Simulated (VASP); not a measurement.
The system is CsH, space group F-43m.

```
Cs H
1.0
     0.00000    3.33223    3.33223
     3.33223    0.00000    3.33223
     3.33223    3.33223    0.00000
Cs H
1 1
Cartesian
  0.0000 0.0000 0.0000
  1.6661 1.6661 1.6661
```

Method: PBE; plane waves and PAW (Cs_sv, H); invented cell (VASP 6.6.1). Settings: PAW datasets (Cs_sv, H), PAW release PBE 64, 8×8×8 k-mesh, points per path segment 16, ENCUT 400 eV, ISMEAR 0, SIGMA 0.02 eV. The two step lengths give masses within 3 % of each other, so the edges are near parabolic along x, y and z; other directions were not tested. An edge lies off the Cartesian axes of reciprocal space, where x, y and z need not be principal axes, so masses along them can mix longitudinal and transverse values. Where a small direct gap sets a mass, a semilocal functional that makes the gap too small makes the mass too light; phonons, excitons and temperature are left out.

Q: What does the calculation give for the electronic bands?

The 10 valence electrons fill 5 bands exactly, which allows a gap. On this path the gap is indirect, 2.74 eV, with the valence top at W and the conduction bottom at X. The least direct gap is 2.84 eV.

Electronic bands along the path, in eV, zero at the valence-band top; v1 is the highest filled band, c1 the lowest empty one:

| point | v4 | v3 | v2 | v1 | c1 | c2 | c3 | c4 |
| --- | --- | --- | --- | --- | --- | --- | --- | --- |
| Γ | -7.61 | -7.61 | -7.61 | -1.23 | 4.43 | 5.17 | 5.17 | 5.17 |
| 0.53 of the way | -7.96 | -7.72 | -7.72 | -0.45 | 3.03 | 4.92 | 6.10 | 6.10 |
| X | -8.21 | -7.80 | -7.80 | -0.09 | 2.74 | 4.56 | 8.18 | 8.18 |
| 0.47 of the way | -8.16 | -7.86 | -7.81 | -0.05 | 3.01 | 4.48 | 6.58 | 8.30 |
| W | -8.06 | -7.97 | -7.81 | 0.00 | 3.51 | 4.39 | 5.43 | 8.46 |
| 0.47 of the way | -8.09 | -7.95 | -7.79 | -0.02 | 3.42 | 4.37 | 5.81 | 7.84 |
| K | -8.11 | -7.94 | -7.76 | -0.05 | 3.31 | 4.39 | 6.52 | 7.02 |
| 0.47 of the way | -8.00 | -7.77 | -7.65 | -0.44 | 3.41 | 4.81 | 5.80 | 6.10 |
| Γ | -7.61 | -7.61 | -7.61 | -1.23 | 4.43 | 5.17 | 5.17 | 5.17 |
| 0.53 of the way | -7.97 | -7.65 | -7.65 | -0.65 | 3.45 | 5.35 | 5.35 | 6.86 |
| L | -8.22 | -7.68 | -7.68 | -0.38 | 3.92 | 5.09 | 5.09 | 6.70 |
| 0.47 of the way | -8.17 | -7.80 | -7.71 | -0.22 | 3.88 | 4.33 | 5.50 | 7.63 |
| U | -8.11 | -7.94 | -7.76 | -0.05 | 3.31 | 4.39 | 6.52 | 7.02 |
| 0.53 of the way | -8.09 | -7.95 | -7.79 | -0.02 | 3.42 | 4.37 | 5.81 | 7.84 |
| W | -8.06 | -7.97 | -7.81 | 0.00 | 3.51 | 4.39 | 5.43 | 8.46 |
| 0.53 of the way | -8.15 | -7.83 | -7.72 | -0.18 | 3.90 | 4.19 | 5.60 | 7.37 |
| L | -8.22 | -7.68 | -7.68 | -0.38 | 3.92 | 5.09 | 5.09 | 6.70 |
| 0.53 of the way | -8.15 | -7.83 | -7.71 | -0.18 | 3.85 | 4.25 | 5.62 | 7.51 |
| K | -8.11 | -7.94 | -7.76 | -0.05 | 3.31 | 4.39 | 6.52 | 7.02 |
| jump to U | -8.11 | -7.94 | -7.76 | -0.05 | 3.31 | 4.39 | 6.52 | 7.02 |
| 0.47 of the way | -8.18 | -7.85 | -7.79 | -0.07 | 2.92 | 4.51 | 7.21 | 7.58 |
| X | -8.21 | -7.80 | -7.80 | -0.09 | 2.74 | 4.56 | 8.18 | 8.18 |

Of the projections kept (Cs, H), the largest for each band there; the rest of the weight can lie on other orbitals:

| point | v4 | v3 | v2 | v1 | c1 | c2 | c3 | c4 |
| --- | --- | --- | --- | --- | --- | --- | --- | --- |
| Γ | Cs 1.00 | Cs 1.00 | Cs 1.00 | H 0.80 | H 0.87 | Cs 0.98 | Cs 0.98 | Cs 0.98 |
| X | Cs 0.99 | Cs 1.00 | Cs 1.00 | H 0.73 | Cs 0.98 | Cs 0.91 | Cs 0.95 | Cs 0.95 |
| W | Cs 0.99 | Cs 1.00 | Cs 1.00 | H 0.71 | Cs 0.99 | Cs 1.00 | Cs 0.98 | Cs 0.95 |
| K | Cs 0.99 | Cs 1.00 | Cs 1.00 | H 0.72 | Cs 0.98 | Cs 0.97 | Cs 0.99 | Cs 0.96 |
| Γ | Cs 1.00 | Cs 1.00 | Cs 1.00 | H 0.80 | H 0.87 | Cs 0.98 | Cs 0.98 | Cs 0.98 |
| L | Cs 0.99 | Cs 1.00 | Cs 1.00 | H 0.75 | Cs 0.87 | Cs 0.99 | Cs 0.99 | H 0.65 |

Wall times in the study that this comes from, which may hold more runs than are used here (VASP, CsH, 2 atoms, cutoff 400 eV), all on 4 MPI ranks of Intel Xeon 6975P-C (Granite Rapids), shared host:

| run | level | k-mesh | runs | wall time |
| --- | --- | --- | --- | --- |
| relaxation of atoms | PBE | 8×8×8 | 5 | 3.2 to 4.6 s each |
| SCF and bands | PBE | 10×10×10 | 1 | 13 s |
| SCF and bands | PBE | 8×8×8 | 5 | 4.4 to 12 s each |
| SCF and bands | PBE, spin-orbit | 8×8×8 | 2 | 28 to 42 s each |
| DFPT phonons and dielectric response | PBE | 10×10×10 | 1 | 85 s |
| SCF | PBE | 4×4×4 | 1 | 2.2 s |
| SCF and bands | HSE06 | 4×4×4 | 1 | 78 s |

[Lines on the potential files, build, host, timing and source positions are cut from VASP's logs without a mark.]

[Logs are printed without paths, hosts, clocks, repeated set-up lines and the standing remarks that a program may print on its own settings, such as how far it seeks lower states.]

[Hosts, paths, dates, database ids (printed as entryN), source tags and the programs' standing remarks are cut or masked in the printed files.]

[In band tables of VASP the shares of atoms and orbitals are scaled to a sum of 1 inside the atoms' spheres.]
